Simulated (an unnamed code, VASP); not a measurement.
# Y2C: VASP beside the unnamed code

Wanted: the spread between two codes on one cell, functional and k mesh. The structure shown is the end of the unnamed-code relaxation below.

Program: the unnamed code. Level of theory: plane waves, with VASP 6.6.1 beside it; LDA. Results are calculated unless marked as measured.

**1. Starting point**

The cell holds 3 atoms: 1 C and 2 Y. Cell: a = 3.478 Å, b = 3.478 Å, c = 28.600 Å, α = 90.0°, β = 90.0°, γ = 120.0°. Vacuum lies along c. The height across the vacuum is the one that the program set for its solve, not the one typed.

**2. The unnamed code: relaxation, LDA**

The unnamed code runs on its default PAW (the set named soft_2) files.

This run makes the geometry at which the two programs are then compared.

Contents of input.yaml:

```yaml
crystal:
  lattice:
    - [3.6, 0.0, 0.0]
    - [-1.8, 3.11769, 0.0]
    - [0.0, 0.0, 20.0]
  atoms:
    - { symbol: C, position: [0.0, 0.0, 0.5] }
    - { symbol: "Y", position: [0.333333, 0.666667, 0.56] }
    - { symbol: "Y", position: [0.666667, 0.333333, 0.44] }
  periodic: [true, true, false]
kpoints:
  mp_grid: { grid: [6, 6, 1] }
hamiltonian:
  xc: lda
scf:
  occupations: { method: gaussian, width: 0.1 }
output:
  forces: true
  stress: true
  eigenvalues: true
relax:
  adjacent_minimum: "off"
  f_tol: 0.05
  max_steps: 80
  cell: { stress_2d_tol: 0.02 }
```

Command:

```sh
dft run input.yaml --threads 2 --pin off --max-ram 5120MiB --backend cpu --events-out ev --progress --plain --runs-dir out
```

Numbers of over 12 decimals in the logs are rounded to 6 here.

Output:

```text
Warning: crystal.periodic: the lattice vector that does not repeat stood 0.000° off the slab's normal, 20.000 Å along it as the deck builds it. The run solves the slab on a vector along the normal, 28.600 Å long, with every atom where it was (on the deck's vector they left 17.60 Å outside them, and the widest stretch free of ions among them is 1.20 Å). A fractional position that the run reports is one of the run's ce [...]
Warning: the atoms were moved onto the symmetric positions of the space group found under crystal.symmetry.tolerance 1.0e-5 (fractional; no operation is sought that the atoms, as they stand in a round, miss by more than twice it, and no atom is moved by as much as it), and the run uses the moved positions. Before a round's move an operation carried an atom to 3.60e-6 Å from where it should land, the largest such dist [...]
[...]
SCF iter   2: F=—  HF=-7733.947764 eV  |F-HF|=—  |Δ(HF+E_count)|=   2.93e-6  Δρ=2.29e-5  dr2=1.96e-6  ethr=1.24e-8  ⟨swp⟩=3.6  Hψ=262  notcnv=0
SCF iter   3: F=—  HF=-7733.947882 eV  |F-HF|=—  |Δ(HF+E_count)|=   1.18e-4  Δρ=4.99e-6  dr2=5.70e-8  ethr=7.55e-9  ⟨swp⟩=2.3  Hψ=155  notcnv=0
SCF iter   4: F=—  HF=-7733.947882 eV  |F-HF|=—  |Δ(HF+E_count)|=   2.73e-8  Δρ=9.55e-7  dr2=4.27e-9  ethr=2.19e-10  ⟨swp⟩=3.6  Hψ=243  notcnv=0
SCF iter   5: F=—  HF=-7733.947882 eV  |F-HF|=—  |Δ(HF+E_count)|=  1.06e-10  Δρ=2.77e-7  dr2=8.41e-10  ethr=1.64e-11  ⟨swp⟩=3.1  Hψ=257  notcnv=0
SCF iter   6: F=—  HF=-7733.947882 eV  |F-HF|=—  |Δ(HF+E_count)|=  6.53e-10  Δρ=1.56e-7  dr2=1.05e-10  ethr=3.24e-12  ⟨swp⟩=3.1  Hψ=241  notcnv=0
SCF iter   7: F=—  HF=-7733.947882 eV  |F-HF|=—  |Δ(HF+E_count)|=  3.64e-12  Δρ=3.80e-8  dr2=1.08e-11  ethr=1.00e-12  ⟨swp⟩=2.4  Hψ=207  notcnv=0
SCF iter   8: F=-7733.947882 eV  HF=-7733.947882 eV  |F-HF|=7.28e-12  |Δ(HF+E_count)|=  1.00e-11  Δρ=1.32e-8  dr2=6.43e-13  ethr=1.00e-12  ⟨swp⟩=11.9  Hψ=786  notcnv=0
SCF 6 converged in 8 iterations: F = -7733.947882 eV  dr2 = 6.43e-13
relax step   6: F+E_penalty+E_count = -7733.94788238 eV  Δ(F+E_penalty+E_count) = +1.902e-3 eV  max|allowed force component| = 2.042e-3 eV/Å  Δτ_max = 0.0000 Å  P = -0.021 N/m  Ω = 299.682 Å³  fix = [c, alpha, beta]  reactions: c -0.000 N/m  stress off target by 2.08e-2 N/m on what of the cell is left free  SCF on the basis re-selected at this cell (its energy is not comparable with the rows above)  (8 SCF iters)
[...]
relax step   7: F+E_penalty+E_count = -7733.94790510 eV  Δ(F+E_penalty+E_count) = -2.272e-5 eV  max|allowed force component| = 6.475e-5 eV/Å  Δτ_max = 0.0004 Å  P = +0.000 N/m  Ω = 299.538 Å³  energy of the carried Pulay correction = +1.864e-5 eV  fix = [c, alpha, beta]  reactions: c +0.000 N/m  (6 SCF iters, dr2 threshold 7.04e-10 eV, accepted)
[...]
relax step   8: F+E_penalty+E_count = -7733.94790047 eV  Δ(F+E_penalty+E_count) = +4.635e-6 eV  max|allowed force component| = 7.903e-5 eV/Å  Δτ_max = 0.0000 Å  P = +0.000 N/m  Ω = 299.538 Å³  fix = [c, alpha, beta]  reactions: c +0.000 N/m  stress off target by 2.67e-4 N/m on what of the cell is left free  SCF on the basis re-selected at this cell (its energy is not comparable with the rows above)  (8 SCF iters)
basis re-selected at this cell: Δ(F+E_penalty+E_count) = +4.635e-6 eV, ΔP = -0.000 N/m vs the last step (what re-selecting the basis moved, of the pressure what is left beyond the Pulay correction that the steps carried, after the strain that the cell walked since its last selection, with what the two solves' SCF thresholds leave and, on support functions, any second-order correction that the steps lacked; it is no m [...]
SCF converged after 8 iterations
Free energy (F): -7733.947900 eV
Harris-Foulkes:  -7733.947900 eV  (|F-HF|=3.64e-12)
Internal energy: -7733.923196 eV  (E = F + TS)
E sigma→0 (E₀):  -7733.935548 eV
Entropy (-TS):   -0.024705 eV (-8.235 meV/atom)
Fermi energy:    -3.968726 eV
--- Per-component energies (eV) ---
  E_band       = -565.995798
  E_kinetic    = 703.501801
  E_local      = -34036.008208  (includes V_loc(G=0)·N_el)
  E_nonlocal   = 136.601129
  E_hartree    = 16604.098587
  E_xc         = -392.359258
  E_vxc        = -458.044635  (∫ρ·V_xc dr)
  E_paw        = -5540.104875  (= ΣΔE_a)
  E_vpaw       = -120.243113  (= ΣTr[D̂ρ^β])
  E_aug_tail   = 0.000009  (compensation charges beyond the density's cutoff)
  E_ewald      = 14789.625614
  E_core_change = 0.722004  (= ΣΔE_core)
  E_smearing   = -0.024705  (= −TS)
  E_closure    = -0.000000  (closes the sum)
  Σ components = -7733.947900   (vs F -7733.947900, Δ=0.00e0)
--- Forces (eV/Å), atoms counted from 1 ---
  atom   1  C      0.00000000     0.00000000     0.00000000
  atom   2  Y      0.00000000     0.00000000    -0.00007903
  atom   3  Y     -0.00000000    -0.00000000     0.00007903
  max |Σ_I F_I| component: 1.85e-17 eV/Å
--- 2D stress c σ (N/m, compression-positive) ---
        0.000267       0.000000       0.000000
        0.000000       0.000267      -0.000000
        0.000000      -0.000000       0.000000
  P = ½ c Tr σ = 0.0003 N/m
--- Band table (eV; the first three rows and the last of 7) ---
  k-point 0: bands = ["-45.8781", "-45.7876", "-26.4081", "-25.7521", "-25.6683", "-25.6683", "-25.5963", "-25.5963", "-13.2125", "-8.0384", "-5.5676", "-5.5676", "-4.9785", "-4.2744", "-2.6383", "-1.8569", "-1.8569"]
  k-point 1: bands = ["-45.8550", "-45.7751", "-26.3659", "-25.8960", "-25.7514", "-25.7268", "-25.7095", "-25.6157", "-12.9920", "-7.4500", "-6.3688", "-5.4532", "-4.3653", "-4.1129", "-2.9820", "-2.2909", "-1.3595"]
  k-point 2: bands = ["-45.8052", "-45.7530", "-26.3620", "-26.2204", "-25.9509", "-25.8291", "-25.7474", "-25.6669", "-12.6915", "-7.2009", "-6.0095", "-5.3806", "-4.3365", "-3.8725", "-3.4517", "-1.4970", "-1.3605"]
  k-point 6: bands = ["-45.7520", "-45.7520", "-26.2870", "-26.2150", "-26.2150", "-26.0026", "-25.7995", "-25.7995", "-12.5050", "-6.3482", "-6.3482", "-5.6060", "-3.2722", "-3.2722", "-3.2693", "-2.1640", "-0.4828"]
--- Relaxed structure (6 steps of the walk, 6 accepted, 2 SCFs on fresh bases) ---
  F+E_penalty+E_count = -7733.94790047 eV   max|allowed force component| = 7.903e-5 eV/Å   (the final SCF, on the basis selected at the relaxed cell)
  cell:  # Å, volume = 299.5378 Å³
    - [3.477583, 0.0, 0]
    - [-1.738792, 3.011675, 0]
    - [0, 0, 28.6]
  atoms:
    - { symbol: C, position: [0, 0, 0.349650] }
    - { symbol: Y, position: [0.333333, 0.666667, 0.395886] }
    - { symbol: Y, position: [0.666667, 0.333333, 0.303415] }
```

Elapsed: 14 s, on 2 threads of Arm Neoverse V1, shared host; peak memory 0.45 GiB.

The column dr2 measures how far the density is from self-consistency, as an energy; F and HF (Harris–Foulkes) agree once it is small.

**3. VASP: single point, LDA**

The same cell, functional (in two slightly different forms), mesh and smearing now go to VASP, with its own data sets.

Lines of VASP's logs that name or quote its potential files are left out.

Contents of INCAR:

```
ALGO = Fast
DIPOL = 0.5 0.5 0.350
EDIFF = 1E-7
ENCUT = 520
IDIPOL = 3
ISIF = 2
ISMEAR = 0
LASPH = True
LCHARG = True
LDIPOL = True
LELF = True
LREAL = False
LVACPOTAV = True
LVHAR = True
LWAVE = False
NBANDS = 20
NELM = 100
PREC = Accurate
SIGMA = 0.1
```

Contents of POSCAR:

```
Y2C
1.0
    3.4775830751      0.0000000000      0.0000000000
   -1.7387915376      3.0116752868      0.0000000000
    0.0000000000      0.0000000000     28.6000000000
C Y
1 2
Direct
    0.0000000000      0.0000000000      0.3496503497
    0.3333333333      0.6666666667      0.3958859467
    0.6666666667      0.3333333333      0.3034147526
```

Contents of KPOINTS:

```
k-points
0
Gamma
  6 6 1
```

Potentials, in the order of the species: C and Y_sv (LDA family, release 64).

Command:

```sh
mpirun -np 1 vasp_std > vasp.out
```

Output:

```text
[banner, memory and clock lines left out]
POSCAR found type information on POSCAR C Y
 POSCAR found :  2 types and       3 ions
 LDA part: xc-table for (Slater(with rela. corr.)+CA(PZ))
 , standard interpolation
 POSCAR, INCAR and KPOINTS ok, starting setup
 FFT: planning ... GRIDC
 FFT: planning ... GRID_SOFT
 FFT: planning ... GRID
 WAVECAR not read
 entering main loop
N       E                     dE             d eps       ncg     rms          rms(c)
DAV:   1     0.121028025868E+03    0.12103E+03   -0.12441E+04   384   0.100E+03
DAV:   2    -0.121878552877E+02   -0.13322E+03   -0.12924E+03   380   0.224E+02
DAV:   3    -0.310634865169E+02   -0.18876E+02   -0.18713E+02   456   0.560E+01
DAV:   4    -0.323556864987E+02   -0.12922E+01   -0.12869E+01   400   0.162E+01
DAV:   5    -0.323990354122E+02   -0.43349E-01   -0.43323E-01   416   0.271E+00    0.470E+01
RMM:   6    -0.239306447603E+02    0.84684E+01   -0.24482E+01   352   0.161E+01    0.339E+01
RMM:   7    -0.237754088097E+02    0.15524E+00   -0.33687E+00   415   0.807E+00    0.105E+01
RMM:   8    -0.238555245878E+02   -0.80116E-01   -0.15026E+00   488   0.406E+00    0.275E+00
RMM:   9    -0.238552026972E+02    0.32189E-03   -0.22589E-01   436   0.213E+00    0.129E+00
RMM:  10    -0.238549908915E+02    0.21181E-03   -0.96968E-02   502   0.115E+00    0.467E-01
RMM:  11    -0.238586864745E+02   -0.36956E-02   -0.38084E-02   514   0.719E-01    0.444E-01
RMM:  12    -0.238602386891E+02   -0.15522E-02   -0.12536E-02   506   0.440E-01    0.213E-01
RMM:  13    -0.238611218532E+02   -0.88316E-03   -0.54540E-03   505   0.326E-01    0.797E-02
RMM:  14    -0.238614453052E+02   -0.32345E-03   -0.26548E-03   503   0.186E-01    0.460E-02
[...]
RMM:  22    -0.238624095742E+02   -0.78418E-05   -0.16369E-05   459   0.109E-02    0.171E-03
RMM:  23    -0.238624127684E+02   -0.31942E-05   -0.92739E-06   414   0.776E-03    0.163E-03
RMM:  24    -0.238624147800E+02   -0.20116E-05   -0.51066E-06   378   0.563E-03    0.878E-04
RMM:  25    -0.238624153756E+02   -0.59559E-06   -0.33717E-06   362   0.442E-03    0.849E-04
RMM:  26    -0.238624155857E+02   -0.21008E-06   -0.21940E-06   315   0.330E-03    0.106E-03
RMM:  27    -0.238624160468E+02   -0.46118E-06   -0.14758E-06   282   0.259E-03    0.109E-03
RMM:  28    -0.238624162590E+02   -0.21218E-06   -0.10754E-06   252   0.214E-03    0.116E-03
RMM:  29    -0.238624163327E+02   -0.73701E-07   -0.73203E-07   239   0.163E-03
   1 F= -.23862416E+02 E0= -.23850183E+02  d E =-.244658E-01
[... lines that VASP prints between these steps are left out, but for these:]
 num prob  num prob  num prob  num prob WARNING in EDDRMM: call to ZHEGV failed, returncode =   6  3     10
```

From OUTCAR (step 3):

```text
 ion  position               nearest neighbor table
   1  0.000  0.000  0.350-   2 2.40   2 2.40   2 2.40   3 2.40   3 2.40   3 2.40
   2  0.333  0.667  0.396-   1 2.40   1 2.40   1 2.40   3 3.32   3 3.32   3 3.32
   3  0.667  0.333  0.303-   1 2.40   1 2.40   1 2.40   2 3.32   2 3.32   2 3.32

----------------------------------------------------------------------------------------

  volume of cell :     299.5378

  direct lattice vectors                    reciprocal lattice vectors
     3.477583075  0.000000000  0.000000000     0.287556035  0.166020554  0.000000000
    -1.738791538  3.011675287  0.000000000     0.000000000  0.332041108  0.000000000
     0.000000000  0.000000000 28.600000000     0.000000000  0.000000000  0.034965035

 Following reciprocal coordinates:
            Coordinates               Weight
  0.000000  0.000000  0.000000      1.000000
  0.166667  0.000000  0.000000      6.000000
  0.333333  0.000000  0.000000      6.000000
  0.500000  0.000000  0.000000      3.000000
  0.166667  0.166667  0.000000      6.000000
  0.333333  0.166667  0.000000     12.000000
  0.333333  0.333333  0.000000      2.000000
   k-points           NKPTS =      7   k-points in BZ     NKDIM =      7   number of bands    NBANDS=     20
   number of dos      NEDOS =    301   number of ions     NIONS =      3
   total plane-waves  NPLWV = 169344
   dimension x,y,z NGX =    28 NGY =   28 NGZ =  216
   dimension x,y,z NGXF=    56 NGYF=   56 NGZF=  432
   ions per type =               1   2
   NGX,Y,Z   is equivalent  to a cutoff of  13.39, 13.39, 12.56 a.u.
   NGXF,Y,Z  is equivalent  to a cutoff of  26.77, 26.77, 25.11 a.u.
 SYSTEM =  unknown system
   PREC   = accura    normal or accurate (medium, high low for compatibility)
   ISTART =      0    job   : 0-new  1-cont  2-samecut
   ICHARG =      2    charge: 1-file 2-atom 10-const
[...]
NUPDOWN=      -1.0000    fix difference up-down
   EMIN   =  10.00;   EMAX   =-10.00  energy-range for DOS
   EFERMI =   0.00;   METHOD = LEGACY
   ISMEAR =     0;   SIGMA  =   0.10  broadening in eV -4-tet -1-fermi 0-gaus
   EFERMI_NEDOS =   21; number of points for ismear=-14 and -15
   IALGO  =     68    algorithm
   IMIX   =      4    mixing-type and parameters
     AMIX     =   0.40;   BMIX     =  1.00
     AMIX_MAG =   1.60;   BMIX_MAG =  1.00
  volume/ion in A,a.u.               =      99.85       673.79
  Fermi-wavevector in a.u.,A,eV,Ry     =   0.724851  1.369770  7.148622  0.525409
  Thomas-Fermi vector in A             =   1.815425
   LORBIT       =      0    0 simple, 1 ext, 2 COOP (PROOUT), +10 PAW based schemes
   GGA     = CA    functional components
   LHFCALC =     F    Hartree Fock is set to
   AEXX    =    0.0000 exact exchange contribution
   IVDW    =     0    specifies the selected vdW correction
   LEPSILON=     F    determine dielectric tensor
   LRPA    =     F    only Hartree local field effects (RPA)
 non-spin polarized calculation
 RMM-DIIS sequential band-by-band and
 Gauss-broadening in eV      SIGMA  =   0.10
  energy-cutoff  :      520.00
  volume of cell :      299.54
 maximum number of plane-waves:      8121
 NGX is ok and might be reduce to    28
   NGX = 13   NGY = 13   NGZ =107

 dipolmoment           0.000000      0.000000     -0.000012 electrons x Angstroem

 number of electron      26.0000002 magnetization

 dipolmoment           0.000000      0.000000      0.000000 electrons x Angstroem

 Free energy of the ion-electron system (eV)
  ---------------------------------------------------
  PAW double counting   =      3647.35813328    -3623.09812775
  entropy T*S    EENTRO =        -0.02446584
  ext. energy  EPLUGINS =         0.00000000
  ---------------------------------------------------
  free energy    TOTEN  =       -23.86241633 eV

  energy without entropy =      -23.83795049  energy(sigma->0) =      -23.85018341

 E-fermi :  -2.2150

 val. band max:       -2.2938706658   @ k =   0.3333   0.1667   0.0000
 cond. band min:      -2.1884194674   @ k =   0.1667   0.1667   0.0000
 fundamental gap:      0.1054511984
 Fermi energy:        -2.2149839723

 k-point     1 :       0.0000    0.0000    0.0000
  band No.  band energies     occupation
      1     -44.0340      2.00000
      2     -43.9428      2.00000
      3     -24.6386      2.00000
      4     -23.9808      2.00000
      5     -23.8969      2.00000
      6     -23.8969      2.00000
      7     -23.8246      2.00000
      8     -23.8246      2.00000
      9     -11.4711      2.00000
     10      -6.2968      2.00000
     11      -3.8126      2.00000
     12      -3.8126      2.00000
     13      -3.2232      2.00000
     14      -2.5193      1.99998
     15      -0.8883      0.00000
     16      -0.1091      0.00000
     17      -0.1091      0.00000
     18       1.4531      0.00000
     19       1.6160      0.00000
     20       1.9114      0.00000

 k-point     2 :       0.1667    0.0000    0.0000
  band No.  band energies     occupation
      1     -44.0107      2.00000
      2     -43.9302      2.00000
      3     -24.5964      2.00000
      4     -24.1252      2.00000
      5     -23.9803      2.00000
      6     -23.9555      2.00000
      7     -23.9380      2.00000
      8     -23.8441      2.00000
      9     -11.2446      2.00000
     10      -5.7045      2.00000
     11      -4.6176      2.00000
     12      -3.6974      2.00000
     13      -2.6086      2.00000
     14      -2.3573      1.95583
     15      -1.2319      0.00000
     16      -0.5412      0.00000
     17       0.3881      0.00000
     18       0.4730      0.00000
     19       1.3903      0.00000
     20       1.8241      0.00000

 k-point     3 :       0.3333    0.0000    0.0000
  band No.  band energies     occupation
      1     -43.9605      2.00000
      2     -43.9080      2.00000
      3     -24.5925      2.00000
      4     -24.4502      2.00000
      5     -24.1802      2.00000
      6     -24.0579      2.00000
      7     -23.9760      2.00000
      8     -23.8955      2.00000
      9     -10.9343      2.00000
     10      -5.4541      2.00000
     11      -4.2517      2.00000
     12      -3.6236      2.00000
     13      -2.5846      2.00000
     14      -2.1214      0.18587
     15      -1.6935      0.00000
     16       0.2560      0.00000
     17       0.3912      0.00000
     18       1.4454      0.00000
     19       1.8140      0.00000
     20       2.5575      0.00000

------------------------ aborting loop because EDIFF is reached ----------------------------------------

 vacuum level on the upper side and lower side of the slab       (xc-potential included)        -0.123        -0.122

  FORCE on cell =-STRESS in cart. coord.  units (eV):
  Direction    XX          YY          ZZ          XY          YZ          ZX
  --------------------------------------------------------------------------------------
  augment    25.26907    25.26907    24.51397     0.00000     0.00000     0.00000
  -------------------------------------------------------------------------------------
  Total       -0.0074989     -0.0074989      0.0037411      0.0000000      0.0000000      0.0000000
  in kB       -0.0401103     -0.0401103      0.0200108      0.0000000      0.0000000      0.0000000
  external PRESSURE =      -0.0200699 kB  Pullay stress =       0.0000000 kB

 VOLUME and BASIS-vectors are now :
 -----------------------------------------------------------------------------
  energy-cutoff  :      520.00
  volume of cell :      299.54
      direct lattice vectors                 reciprocal lattice vectors
     3.477583075  0.000000000  0.000000000     0.287556035  0.166020554  0.000000000
    -1.738791538  3.011675287  0.000000000     0.000000000  0.332041108  0.000000000
     0.000000000  0.000000000 28.600000000     0.000000000  0.000000000  0.034965035

 POSITION                                       TOTAL-FORCE (eV/Angst)
 -----------------------------------------------------------------------------------
      0.00000      0.00000     10.00000         0.000000      0.000000     -0.000000
     -0.00000      2.00778     11.32234         0.000000     -0.000000      0.004954
      1.73879      1.00389      8.67766        -0.000000      0.000000     -0.004954
 -----------------------------------------------------------------------------------
    total drift:                                0.000000     -0.000000      0.000002

  FREE ENERGIE OF THE ION-ELECTRON SYSTEM (eV)
  ---------------------------------------------------
  free  energy   TOTEN  =       -23.8624163327 eV

  energy  without entropy=      -23.8379504929  energy(sigma->0) =      -23.85018341

 vacuum level on the upper side and lower side of the slab         1.754         1.754

[... 4 further parts left out ...]
```

The run ends at a pressure of 0.00 GPa, with forces up to 0.0050 eV/Å.

**4. Side by side**

Known differences besides the potentials themselves: the two LDA forms differ slightly; the unnamed code cuts the interaction across the vacuum, VASP repeats the sheet with a dipole correction (LDIPOL); VASP's log shows a relativistic correction to its local exchange, the unnamed code's none; the unnamed code takes its cutoff from its data sets, VASP runs at 520 eV. Total energies have different zeros and are not compared.

The largest component of a force difference here is 5 meV/Å. Where the cell holds vacuum, a pressure given here is an average over it and none of the material.

**5. Results**

```
r.m.s. force difference (single point, LDA) : 2.4 meV/Å
```

**Reading.** The r.m.s. force difference is 2.4 meV/Å (single point, LDA), within the 12 meV/Å picked in this series as the mark of a large difference. How closely two codes agree says nothing of how well the functional describes the real material.

[Lines on the potential files, build, host, timing and source positions are cut from VASP's logs without a mark.]

[Logs are printed without paths, hosts, clocks, repeated set-up lines and the standing remarks that a program may print on its own settings, such as how far it seeks lower states.]

[Hosts, paths, dates, database ids (printed as entryN), source tags and the programs' standing remarks are cut or masked in the printed files.]

[VASP runs that did not converge can be left out without a line of their own.]
